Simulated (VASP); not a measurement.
Method: PBE GGA, VASP's PBE PAW potentials (set 64) (plane waves; VASP).

The input files of a VASP run:

INCAR:
```
SYSTEM = HgS
PREC = Accurate; ENCUT = 500; LREAL = .FALSE.
LASPH = .TRUE.
EDIFF = 1E-6; NELM = 100; ALGO = Normal
LMAXMIX = 6
ISMEAR = 1; SIGMA = 0.1
GGA = PE
IBRION = 2; NSW = 40; ISIF = 3
EDIFFG = -0.02; PSTRESS = 200
LWAVE = .FALSE.; LCHARG = .FALSE.
```

**KPOINTS**
```
Automatic mesh
0
Gamma
11 11 11
0 0 0
```

**POSCAR**
```
HgS
1
   -0.0000000000     2.7820386350     2.7820386350
    2.7820386350     0.0000000000     2.7820386350
    2.7820386350     2.7820386350    -0.0000000000
Hg S
1 1
Direct
  1.0000000000   1.0000000000   1.0000000000
  0.2500000000   0.2500000000   0.2500000000
```

POTCAR, in this order: Hg S (PBE.64 set). Program: vasp_std.

The resulting files:

### OSZICAR
```
       N       E                     dE             d eps       ncg     rms          rms(c)
DAV:   1     0.116511975980E+03    0.11651E+03   -0.90907E+03  1504   0.125E+03
DAV:   2     0.415495210398E-01   -0.11647E+03   -0.11064E+03  1651   0.296E+02
DAV:   3    -0.445497381013E+01   -0.44965E+01   -0.44808E+01  1756   0.601E+01
DAV:   4    -0.448855429313E+01   -0.33580E-01   -0.33572E-01  1631   0.536E+00
DAV:   5    -0.448902715199E+01   -0.47286E-03   -0.47285E-03  1766   0.636E-01    0.160E+01
DAV:   6    -0.402457194306E+01    0.46446E+00   -0.94478E-01  2179   0.158E+01    0.114E+01
DAV:   7    -0.400959978492E+01    0.14972E-01   -0.27298E-01  1501   0.453E+00    0.387E+00
DAV:   8    -0.400573566831E+01    0.38641E-02   -0.36845E-02  1606   0.298E+00    0.418E-01
DAV:   9    -0.400543991611E+01    0.29575E-03   -0.42051E-03  1681   0.110E+00    0.137E-01
DAV:  10    -0.400544462325E+01   -0.47071E-05   -0.24480E-04  1551   0.249E-01    0.462E-02
DAV:  11    -0.400546294772E+01   -0.18324E-04   -0.47372E-05  1581   0.769E-02    0.124E-02
DAV:  12    -0.400546300685E+01   -0.59136E-07   -0.12503E-05  1924   0.593E-02    0.828E-03
DAV:  13    -0.400546370069E+01   -0.69384E-06   -0.20905E-06  1328   0.193E-02
   1 F= 0.13702840E+01 E0= 0.13702283E+01  d E =0.137028E+01
```

### OUTCAR
```
------------------------ aborting loop because EDIFF is reached ----------------------------------------
  FORCE on cell =-STRESS in cart. coord.  units (eV):
  Direction    XX          YY          ZZ          XY          YZ          ZX
  --------------------------------------------------------------------------------------
  Total        5.3558480      5.3558480      5.3558480     -0.0000000      0.0000000      0.0000000
  in kB      199.2596490    199.2596490    199.2596490     -0.0000000      0.0000000      0.0000000
  external PRESSURE =      -0.7403510 kB  Pullay stress =     200.0000000 kB
  volume of cell :       43.06
      direct lattice vectors                 reciprocal lattice vectors
     0.000000000  2.782038635  2.782038635    -0.179724319  0.179724319  0.179724319
     2.782038635  0.000000000  2.782038635     0.179724319 -0.179724319  0.179724319
     2.782038635  2.782038635  0.000000000     0.179724319  0.179724319 -0.179724319
  FREE ENERGIE OF THE ION-ELECTRON SYSTEM (eV)
  ---------------------------------------------------
  free  energy   TOTEN  =        -4.0054637007 eV

  energy  without entropy=       -4.0056309219  energy(sigma->0) =       -4.00551944
  enthalpy is  TOTEN    =         1.3702840213 eV   P V=        5.3757477220

 reached required accuracy - stopping structural energy minimisation
```
(Selected blocks of OUTCAR.)

The compound is HgS in the zinc blende structure, metacinnabar; cinnabar is the stable form. It was relaxed first under an external pressure of 20 GPa.
